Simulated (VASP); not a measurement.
Method: PBE GGA with D3 dispersion (Becke-Johnson damping), VASP's PBE PAW potentials (set 64) (plane waves; VASP 6.6.1).

A VASP calculation is set up with these files.

### KPOINTS_OPT
```
k-points along high-symmetry lines
15
Line-mode
Reciprocal
  0.000000   0.000000   0.000000 ! GAMMA
  0.500000   0.000000   0.000000 ! M

  0.500000   0.000000   0.000000 ! M
  0.333333   0.333333   0.000000 ! K

  0.333333   0.333333   0.000000 ! K
  0.000000   0.000000   0.000000 ! GAMMA
```

### POSCAR
```
BN bilayer
1
    2.5081852171     0.0000000000     0.0000000000
   -1.2540926086     2.1721525088     0.0000000000
    0.0000000000     0.0000000000    19.2655447973
B N
2 2
Direct
  0.6666670000   0.3333330000   0.4139105422
  0.3333330000   0.6666670000   0.5860894578
  0.3333330000   0.6666670000   0.4137975857
  0.6666670000   0.3333330000   0.5862024143
```

**INCAR**
```
! general
SYSTEM  =  BN bilayer
PREC    =  Accurate
ENCUT   =  520
LREAL   =  .FALSE.
LASPH   =  .TRUE.
ISYM    =  0

! electronic loop
EDIFF   =  1E-6
NELM    =  100
ALGO    =  Normal

! smearing
ISMEAR  =  0
SIGMA   =  0.05

! functional
GGA     =  PE
IVDW    =  12

! ions
ISIF    =  2

! output
LWAVE   =  .FALSE.
LCHARG  =  .FALSE.
LORBIT  =  11
LVHAR   =  .TRUE.

! other
LDIPOL  =  .TRUE.
IDIPOL  =  3
DIPOL   =  0.5 0.5 0.5
EFIELD  =  -0.1
```

File KPOINTS:
```
Automatic mesh
0
G
12 12 1
0 0 0
```

POTCAR, in this order: B N (PBE.64 set). Program: vasp_std.

The resulting files:

OSZICAR:
```
       N       E                     dE             d eps       ncg     rms          rms(c)
DAV:   1     0.127754346945E+03    0.12775E+03   -0.67758E+03  1784   0.106E+03
DAV:   2    -0.241431485145E+02   -0.15190E+03   -0.13800E+03  2948   0.239E+02
DAV:   3    -0.385212986609E+02   -0.14378E+02   -0.14270E+02  2296   0.909E+01
DAV:   4    -0.388564213167E+02   -0.33512E+00   -0.33450E+00  2264   0.167E+01
DAV:   5    -0.388644533854E+02   -0.80321E-02   -0.80298E-02  2280   0.234E+00    0.113E+01
DAV:   6    -0.356280201914E+02    0.32364E+01   -0.81699E+00  2184   0.233E+01    0.506E+00
DAV:   7    -0.353222200021E+02    0.30580E+00   -0.65314E-01  2324   0.637E+00    0.315E+00
DAV:   8    -0.351904799135E+02    0.13174E+00   -0.38381E-01  2244   0.462E+00    0.562E-01
DAV:   9    -0.351832791078E+02    0.72008E-02   -0.24549E-02  2188   0.133E+00    0.200E-01
DAV:  10    -0.351788535509E+02    0.44256E-02   -0.31912E-03  2320   0.443E-01    0.799E-02
DAV:  11    -0.351770587123E+02    0.17948E-02   -0.14075E-03  2324   0.301E-01    0.600E-02
DAV:  12    -0.351772966511E+02   -0.23794E-03   -0.10128E-03  2248   0.195E-01    0.273E-02
DAV:  13    -0.351777145622E+02   -0.41791E-03   -0.21462E-04  2132   0.107E-01    0.213E-02
DAV:  14    -0.351780408293E+02   -0.32627E-03   -0.61344E-05  2212   0.594E-02    0.554E-03
DAV:  15    -0.351781793334E+02   -0.13850E-03   -0.89544E-06  2088   0.209E-02    0.407E-03
DAV:  16    -0.351783561310E+02   -0.17680E-03   -0.27995E-05  2132   0.255E-02    0.360E-03
DAV:  17    -0.351783993085E+02   -0.43177E-04   -0.22102E-06  2236   0.964E-03    0.170E-03
DAV:  18    -0.351784293831E+02   -0.30075E-04   -0.12077E-06  1944   0.584E-03    0.822E-04
DAV:  19    -0.351784381584E+02   -0.87753E-05   -0.15739E-07  1688   0.276E-03    0.691E-04
DAV:  20    -0.351784408298E+02   -0.26714E-05   -0.74461E-08  1588   0.148E-03    0.279E-04
DAV:  21    -0.351784412845E+02   -0.45477E-06   -0.19162E-08  1536   0.993E-04
   1 F= -.35603265E+02 E0= -.35603265E+02  d E =-.577747E-15
       N       E                     dE             ncg
```

File OUTCAR:
```
------------------------ aborting loop because EDIFF is reached ----------------------------------------
 Edisp (eV)   -0.42482
  FORCE on cell =-STRESS in cart. coord.  units (eV):
  Direction    XX          YY          ZZ          XY          YZ          ZX
  --------------------------------------------------------------------------------------
  Total      -0.00456    -0.00453    -0.00362     0.00006     0.00000    -0.00000
  in kB      -0.06967    -0.06907    -0.05521     0.00092     0.00000    -0.00001
  external pressure =       -0.06 kB  Pullay stress =        0.00 kB
  volume of cell :      104.96
      direct lattice vectors                 reciprocal lattice vectors
     2.508185217  0.000000000  0.000000000     0.398694639  0.230186416  0.000000000
    -1.254092609  2.172152509  0.000000000     0.000000000  0.460372831  0.000000000
     0.000000000  0.000000000 19.265544797     0.000000000  0.000000000  0.051906137
  FREE ENERGIE OF THE ION-ELECTRON SYSTEM (eV)
  ---------------------------------------------------
  free  energy   TOTEN  =       -35.6032646284 eV

  energy  without entropy=      -35.6032646284  energy(sigma->0) =      -35.60326463

 total charge

# of ion       s       p       d       tot
------------------------------------------
    1        0.742   1.420   0.000   2.162
    2        0.742   1.420   0.000   2.162
    3        1.225   2.793   0.000   4.017
    4        1.225   2.793   0.000   4.017
--------------------------------------------------
tot          3.934   8.425   0.000  12.359
```
(Selected blocks of OUTCAR.)

The cell holds a wide vacuum, so values per volume refer to the whole cell. The sign of EFIELD follows VASP, where electrons move along the field's direction.

The cell is a sheet with vacuum, built from a generated structure.
